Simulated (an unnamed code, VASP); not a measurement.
# Si64Ge7 (amorphous Si0.9Ge0.1) in two plane-wave programs, part 3 of 3

Aim: how closely do two programs agree when they are given the same cell, functional and k mesh? The structure shown is the start of the unnamed-code relaxation below; VASP solves that cell, so the two are compared at the walk's first step.

VASP 6.6.1 and the unnamed code.

So far. Step 6 (VASP: single point, PBE, start cell, pair 2): The run ends at a pressure of -0.10 GPa, with forces up to 0.28 eV/Å.

## Step 9: VASP: single point, PBE, start cell, pair 3

Level of this step: PBE; plane waves and PAW (Si, Ge_d) (VASP).

The same cell, functional, mesh and smearing now go to VASP, with its own data sets.

File INCAR:

```
SYSTEM = Si64Ge7
PREC = Accurate
ENCUT = 410
EDIFF = 1E-06
NELM = 120
ISMEAR = 0
SIGMA = 0.025
LREAL = Auto
ALGO = Normal
GGA = PE
NBANDS = 232
LORBIT = 11
LWAVE = .FALSE.
LCHARG = .FALSE.
ISIF = 2
LASPH = .TRUE.
GGA_COMPAT = .FALSE.
EFERMI = MIDGAP
NCORE = 2
```

File POSCAR:

```
Si64Ge7
1.0
   10.7647700000      0.0078800000     -0.0962800000
    0.0079600000     11.8416400000     -0.0239200000
   -0.0972400000     -0.0239200000     11.6907400000
Si Ge
64 7
Direct
    0.0336267108      0.6390259672      0.8645665784
    0.4699512369      0.6755590412      0.4318637039
    0.0270482414      0.3442426429      0.2345564514
    0.5685194113      0.5452120945      0.9483812421
    0.7570600683      0.5321031045      0.5492909473
    0.4922382164      0.7900221683      0.1102402436
    0.5478581877      0.9838612506      0.0688905704
    0.2529021161      0.6953464716      0.4655293081
    0.2420679372      0.4853862236      0.0408200627
    0.5159045394      0.5264064103      0.2960088866
    0.8807481365      0.9106386766      0.6519930225
    0.2261926747      0.2543362376      0.2399900736
    0.2010861961      0.1168126181      0.0810004103
    0.0303419891      0.1111394477      0.4227602173
    0.6926960437      0.2535189674      0.9464376890
    0.8315635414      0.8361693022      0.1742716122
    0.4616605657      0.2059164414      0.5153116227
    0.6148191401      0.4231399410      0.4437970816
    0.1244554670      0.9343379046      0.4336878534
    0.5021417323      0.2732625603      0.0515777997
    0.9602070297      0.0950573563      0.6146080150
    0.1593422172      0.9417924846      0.8245473892
    0.0481769361      0.2013173463      0.9534771953
    0.8567198264      0.1405370889      0.0309601131
    0.1605056077      0.6788991545      0.2777662276
    0.3654139495      0.3672473226      0.7437310736
    0.7655646616      0.9581360428      0.0098135088
    0.6097695355      0.6149505755      0.1349630758
    0.9040875056      0.6267463589      0.4276322387
    0.3183988731      0.9476721514      0.3386888906
    0.3816761265      0.1360089202      0.3418176361
    0.0739010599      0.5075479094      0.3462360586
    0.4240421865      0.3999229476      0.5512134338
    0.4957980374      0.8347529663      0.3156774273
    0.0505339208      0.3897714972      0.0389614977
    0.4718919242      0.0898375631      0.6748574230
    0.7487567873      0.4458261812      0.8910260998
    0.9064077809      0.5412215570      0.0039018027
    0.1101910917      0.1488962657      0.7627208198
    0.7277657555      0.9367873511      0.8040703360
    0.8310602072      0.4215027304      0.7036934208
    0.7156106192      0.1222316838      0.3245237489
    0.4041994236      0.4172825932      0.9320793825
    0.0733143262      0.6374893095      0.5767819186
    0.5431164385      0.1389882639      0.2018705274
    0.2105076021      0.4121421317      0.4848475042
    0.4735984834      0.7254572539      0.9044980044
    0.3924501501      0.1110365675      0.9802494192
    0.0470820572      0.7957524655      0.7184461770
    0.6334692584      0.6935400874      0.5745726874
    0.2745019208      0.7519502154      0.1206866027
    0.8276927942      0.6342492177      0.1786423702
    0.2048327089      0.2177473534      0.4556794360
    0.1793431561      0.9356394163      0.1679917314
    0.1567178092      0.3413831958      0.6802610166
    0.6637877560      0.1322185600      0.7782289362
    0.2215302292      0.8521560009      0.5924015505
    0.3289867211      0.1740625566      0.7934175611
    0.7991883724      0.2267101764      0.6487415479
    0.6797969037      0.2364192248      0.4786015251
    0.0371678834      0.4998123061      0.7186571624
    0.7948231765      0.8061506403      0.4936820679
    0.0275216454      0.8413015962      0.2762334735
    0.5654054784      0.8022321302      0.7357640861
    0.4470494760      0.9062764902      0.5820521248
    0.2532513631      0.6616424594      0.9292405381
    0.0858003975      0.8266202334      0.9872628780
    0.3909997269      0.9315922042      0.8302921063
    0.9090867104      0.1683027022      0.2401176204
    0.3659324696      0.4088706028      0.1957371529
    0.7066872639      0.9135135944      0.3372832768
```

File KPOINTS:

```
Automatic mesh
0
Gamma
1 1 1
0 0 0
```

Potentials, in the order of the species: Si and Ge_d (PBE family, release 64).

The run is started by

```sh
$ mpirun -np 8 vasp_gam
```

Numbers of over 12 decimals in the logs are rounded to 6 here.

Log:

```text
[... set-up lines as in an earlier step ...]
 entering main loop
       N       E                     dE             d eps       ncg     rms          rms(c)
DAV:   1     0.411560929358E+04    0.41156E+04   -0.11362E+05   568   0.181E+03
DAV:   2     0.475973953531E+03   -0.36396E+04   -0.34748E+04   496   0.487E+02
DAV:   3    -0.282422389422E+03   -0.75840E+03   -0.70213E+03   568   0.173E+02
DAV:   4    -0.360885185035E+03   -0.78463E+02   -0.75695E+02   584   0.599E+01
[...]
DAV:  16    -0.358025694215E+03   -0.38293E-05   -0.42765E-06   464   0.472E-03    0.363E-03
DAV:  17    -0.358025695576E+03   -0.13610E-05   -0.89076E-07   352   0.208E-03    0.188E-03
DAV:  18    -0.358025695944E+03   -0.36787E-06   -0.23372E-07   304   0.174E-03
   1 F= -.35802570E+03 E0= -.35802570E+03  d E =-.740966E-27
```

Hardware: 8 MPI ranks of Intel Xeon 6975P-C (Granite Rapids), shared host.

Parts of OUTCAR (step 9):

```text
 POSITION                                       TOTAL-FORCE (eV/Angst)
 -----------------------------------------------------------------------------------
      0.28300      7.54670     10.08890         0.054280     -0.001394      0.063954
      5.02230      7.99310      4.98740        -0.079064      0.038043      0.049980
      0.27110      4.07100      2.73130         0.120415     -0.053662     -0.026474
      6.03210      6.43800     11.01950         0.001831     -0.062689     -0.028110
      8.10040      6.29380      6.33600        -0.037647      0.034759     -0.041393
      5.29440      9.35640      1.22250        -0.100222     -0.046615     -0.012875
      5.89870     11.65320      0.72910         0.050265     -0.010406     -0.018743
      2.68270      8.22490      5.40140         0.057204     -0.022593     -0.015085
      2.60570      5.74870      0.44230        -0.007133     -0.078368     -0.030294
      5.52900      6.23050      3.39830        -0.021908     -0.034478     -0.038860
      9.42490     10.77480      7.51570         0.021621     -0.037697      0.054369
      2.41360      3.00780      2.77780        -0.035411      0.046409      0.032432
      2.15770      1.38290      0.92480         0.051562      0.016504     -0.062139
      0.28640      1.30620      4.93680         0.131602      0.046461      0.022724
[...]
-----------------------------------------------------------------------------------
    total drift:                                0.004274     -0.010636     -0.017081

  FREE ENERGIE OF THE ION-ELECTRON SYSTEM (eV)
  ---------------------------------------------------
  free  energy   TOTEN  =      -358.0256959441 eV

  energy  without entropy=     -358.0256959441  energy(sigma->0) =     -358.02569594
```

The run ends at a pressure of -0.83 GPa, with forces up to 0.17 eV/Å.

## Step 10: Differences

Forces on 8 of the 71 atoms, those with the largest forces and the largest differences (eV/Å; atoms numbered as in POSCAR):

```tsv
atom	unnamed code x, y, z	VASP x, y, z
Si3	0.116, -0.051, -0.026	0.120, -0.054, -0.026
Si14	0.125, 0.048, 0.016	0.132, 0.046, 0.023
Si26	-0.151, -0.025, -0.049	-0.156, -0.028, -0.048
Si55	0.099, 0.065, 0.042	0.101, 0.073, 0.044
Si57	0.069, 0.068, -0.011	0.065, 0.066, -0.018
Si60	-0.133, -0.036, 0.051	-0.135, -0.034, 0.050
Ge68	-0.120, 0.027, -0.005	-0.125, 0.028, -0.004
Ge69	-0.080, -0.004, 0.089	-0.086, -0.003, 0.093
```

The forces differ by 2.6 meV/Å r.m.s., which is 4.9 % of the r.m.s. force of 0.052 eV/Å (both taken over all components).

## Step 11: What came out

| Property | Result |
| --- | --- |
| r.m.s. force difference (single point, PBE, start cell, pair 1) | 2.7 meV/Å |
| r.m.s. force difference (single point, PBE, start cell, pair 2) | 2.6 meV/Å |
| r.m.s. force difference (single point, PBE, start cell, pair 3) | 2.6 meV/Å |

The r.m.s. force difference is 2.7 meV/Å (single point, PBE, start cell, pair 1), within the 12 meV/Å picked in this series as the mark of a large difference. 9 further pairs of this series are not shown here. How closely two codes agree says nothing of how well the functional describes the real material.

[Lines on the potential files, build, host, timing and source positions are cut from VASP's logs without a mark.]

[Logs are printed without paths, hosts, clocks, repeated set-up lines and the standing remarks that a program may print on its own settings, such as how far it seeks lower states.]

[Hosts, paths, dates, database ids (printed as entryN), source tags and the programs' standing remarks are cut or masked in the printed files.]

[VASP runs that did not converge can be left out without a line of their own.]
